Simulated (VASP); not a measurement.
All values below come from PW91 GGA, VASP's PBE PAW potentials (set 64) (plane waves; VASP 6.6.1).

VASP ran on this input.

KPOINTS:
```
k-points along high-symmetry lines
10
Line-mode
Reciprocal
  0.000000   0.000000   0.000000 ! GAMMA
  0.000000   0.500000   0.000000 ! M

  0.000000   0.500000   0.000000 ! M
 -0.333333   0.666667   0.000000 ! K

 -0.333333   0.666667   0.000000 ! K
  0.000000   0.000000   0.000000 ! GAMMA

  0.000000   0.000000   0.000000 ! GAMMA
  0.000000   0.000000   0.500000 ! A

  0.000000   0.000000   0.500000 ! A
  0.000000   0.500000   0.500000 ! L

  0.000000   0.500000   0.500000 ! L
 -0.333333   0.666667   0.500000 ! H

 -0.333333   0.666667   0.500000 ! H
  0.000000   0.000000   0.500000 ! A

  0.000000   0.500000   0.500000 ! L
  0.000000   0.500000   0.000000 ! M

 -0.333333   0.666667   0.500000 ! H
 -0.333333   0.666667   0.000000 ! K
```

### INCAR
```
LASPH=.TRUE.   ! aspherical one-centre terms
NELM=100   ! most electronic steps
SIGMA=0.05
LORBIT=11   ! lm-projected
LWAVE=.FALSE.
PREC=Accurate
ISMEAR=0   ! Gaussian
EDIFF=1E-7   ! SCF stop (eV)
GGA=91   ! PW91
SYSTEM=Gd
LMAXMIX=6   ! l cut-off of mixed one-centre charges
ENCUT=520
LCHARG=.FALSE.
ALGO=Normal
LREAL=.FALSE.   ! projection in real space or not
ICHARG=11   ! fixed density
```

File POSCAR:
```
Gd
1
    1.8210676723    -3.1541815145    -0.0000000000
    1.8210676723     3.1541815145    -0.0000000000
    0.0000000000    -0.0000000000     5.7035237911
Gd
2
Direct
  0.3333330000   0.6666670000   0.2500000000
  0.6666670000   0.3333330000   0.7500000000
```

POTCAR, in this order: Gd_3 (PBE.64 set). Program: vasp_std. Read from the step before: CHGCAR.

Output of the run:

OUTCAR:
```
 ion  position               nearest neighbor table
   1  0.333  0.667  0.250-   2 3.54   2 3.54   2 3.54   2 3.54   2 3.54   2 3.54
   2  0.667  0.333  0.750-   1 3.54   1 3.54   1 3.54   1 3.54   1 3.54   1 3.54
  LATTYP: Found a hexagonal cell.
 ALAT       =     3.6421351559
 C/A-ratio  =     1.5659835638
 Subroutine PRICEL returns:
 Original cell was already a primitive cell.
 Subroutine GETGRP returns: Found 24 space group operations
The static configuration has the point symmetry D_3d.
 The point group associated with its full space group is D_6h.
The dynamic configuration has the point symmetry D_3d.
 Subroutine INISYM returns: Found 24 space group operations
   k-points           NKPTS =     90   k-points in BZ     NKDIM =     90   number of bands    NBANDS=     13
   number of dos      NEDOS =    301   number of ions     NIONS =      2
   total plane-waves  NPLWV =  32928
   dimension x,y,z NGX =    28 NGY =   28 NGZ =   42
   dimension x,y,z NGXF=    56 NGYF=   56 NGZF=   84
   ions per type =               2
   PREC   = accura    normal or accurate (medium, high low for compatibility)
   ISTART =      0    job   : 0-new  1-cont  2-samecut
   ICHARG =     11    charge: 1-file 2-atom 10-const
   ISPIN  =      1    spin polarized calculation?
   LNONCOLLINEAR =      F non collinear calculations
   LSORBIT =      F    spin-orbit coupling
   INIWAV =      1    electr: 0-lowe 1-rand  2-diag
   ENCUT  =  520.0 eV  38.22 Ry    6.18 a.u.   6.77  6.77 10.60*2*pi/ulx,y,z
   NELM   =    100;   NELMIN=  2; NELMDL= -5     # of ELM steps
   EDIFF  = 0.1E-06   stopping-criterion for ELM
   LREAL  =      F    real-space projection
   NLSPLINE    = F    spline interpolate recip. space projectors
   LMAXMIX     =    6 max onsite mixed and CHGCAR
   VOSKOWN=      0    Vosko Wilk Nusair interpolation
   EDIFFG = 0.1E-05   stopping-criterion for IOM
   NSW    =      0    number of steps for IOM
   NBLOCK =      1;   KBLOCK =      1    inner block; outer block
   IBRION =     -1    ionic relax: 0-MD 1-quasi-New 2-CG
   NFREE  =      0    steps in history (QN), initial steepest desc. (CG)
   ISIF   =      2    stress and relaxation
   ISYM   =      2    0-nonsym 1-usesym 2-fastsym
   TEIN   =    0.0    initial temperature
   TEBEG  =    0.0;   TEEND  =   0.0 temperature during run
   SMASS  =  -3.00    Nose mass-parameter (am)
   PSTRESS=    0.0 pullay stress
   NELECT =      18.0000    total number of electrons
   EFERMI =   0.00;   METHOD = LEGACY
   ISMEAR =     0;   SIGMA  =   0.05  broadening in eV -4-tet -1-fermi 0-gaus
   IALGO  =     38    algorithm
   LDIAG  =      T    sub-space diagonalisation (order eigenvalues)
   IMIX   =      4    mixing-type and parameters
     AMIX     =   0.40;   BMIX     =  1.00
     AMIX_MAG =   1.60;   BMIX_MAG =  1.00
     AMIN     =   0.10
   GGA     = 91    functional components
   VOSKOWN =     0    Vosko Wilk Nusair interpolation
   LHFCALC =     F    Hartree Fock is set to
   LHFONE  =     F    Hartree Fock one center treatment
   AEXX    =    0.0000 exact exchange contribution
   IVDW    =     0    specifies the selected vdW correction
   LEPSILON=     F    determine dielectric tensor
   LRPA    =     F    only Hartree local field effects (RPA)
  energy-cutoff  :      520.00
  volume of cell :       65.52
      direct lattice vectors                 reciprocal lattice vectors
     1.821067672 -3.154181514  0.000000000     0.274564206 -0.158519729  0.000000000
     1.821067672  3.154181514  0.000000000     0.274564206  0.158519729  0.000000000
     0.000000000  0.000000000  5.703523791     0.000000000  0.000000000  0.175330206
 k-point     1 :   0.0000 0.0000 0.0000  plane waves:    1773
 k-point     2 :   0.0000 0.0556 0.0000  plane waves:    1775
 k-point     3 :   0.0000 0.1111 0.0000  plane waves:    1765
 k-point     4 :   0.0000 0.1667 0.0000  plane waves:    1776
 k-point     5 :   0.0000 0.2222 0.0000  plane waves:    1770
 k-point     6 :   0.0000 0.2778 0.0000  plane waves:    1760
 k-point     7 :   0.0000 0.3333 0.0000  plane waves:    1760
 k-point     8 :   0.0000 0.3889 0.0000  plane waves:    1762
...
```

### OSZICAR
```
       N       E                     dE             d eps       ncg     rms          rms(c)
DAV:   1     0.399653471458E+02    0.39965E+02   -0.88823E+03  2348   0.122E+03
DAV:   2    -0.771042516678E+01   -0.47676E+02   -0.46469E+02  2585   0.238E+02
DAV:   3    -0.950231028869E+01   -0.17919E+01   -0.16595E+01  3162   0.276E+01
DAV:   4    -0.953609504087E+01   -0.33785E-01   -0.33619E-01  2888   0.391E+00
DAV:   5    -0.953715176125E+01   -0.10567E-02   -0.10565E-02  3533   0.498E-01
DAV:   6    -0.953716441342E+01   -0.12652E-04   -0.12652E-04  3112   0.443E-02
DAV:   7    -0.953716463495E+01   -0.22153E-06   -0.22148E-06  3520   0.552E-03
DAV:   8    -0.953716463712E+01   -0.21714E-08   -0.24465E-08  2205   0.594E-04
   1 F= -.95371646E+01 E0= -.95352164E+01  d E =-.389646E-02
```

**OUTCAR**
```
 val. band max:        3.2877670673   @ k =   0.0000   0.5000   0.4444

 cond. band min:       3.3038118746   @ k =   0.0000   0.3333   0.5000



 k-point     1 :       0.0000    0.0000    0.0000
  band No.  band energies     occupation
      1     -18.9989      2.00000
      2     -18.3368      2.00000
      3     -18.3368      2.00000
      4     -18.2110      2.00000
      5     -18.2110      2.00000
      6     -18.1609      2.00000
      7      -1.4630      2.00000
      8       1.1594      2.00000
      9       4.8317      0.00000
     10       4.8853      0.00000
     11       4.8853      0.00000
     12       5.2419      0.00000
     13       5.5801      0.00000

 k-point     2 :       0.0000    0.0556    0.0000
  band No.  band energies     occupation
      1     -18.9912      2.00000
      2     -18.3528      2.00000
      3     -18.3423      2.00000
      4     -18.2281      2.00000
      5     -18.2130      2.00000
      6     -18.1646      2.00000
      7      -1.3881      2.00000
      8       1.2312      2.00000
      9       4.6739      0.00000
     10       4.7114      0.00000
     11       4.9560      0.00000
     12       5.4034      0.00000
     13       5.5022      0.00000

 k-point     3 :       0.0000    0.1111    0.0000
  band No.  band energies     occupation
      1     -18.9689      2.00000
      2     -18.3987      2.00000
      3     -18.3578      2.00000
      4     -18.2765      2.00000
      5     -18.2188      2.00000
      6     -18.1756      2.00000
      7      -1.1688      2.00000
      8       1.4358      2.00000
      9       4.3106      0.00000
     10       4.3860      0.00000
     11       5.1665      0.00000
     12       5.2710      0.00000
     13       5.6794      0.00000

 k-point     4 :       0.0000    0.1667    0.0000
  band No.  band energies     occupation
      1     -18.9330      2.00000
      2     -18.4692      2.00000
      3     -18.3808      2.00000
      4     -18.3487      2.00000
...
```

The 4f electrons are frozen in the core of the lanthanide potential, so 4f levels and their magnetism are missing. The run is also not spin-polarised, whereas real Gd is ferromagnetic at low temperature. Gd is a metal: the printed band maximum and minimum are only the highest filled and lowest empty states on the path, not the edges of a gap. The density is held fixed in this step, so its total energy and stress have no physical meaning.

The crystal is elemental Gd in the hcp structure. It was relaxed first.
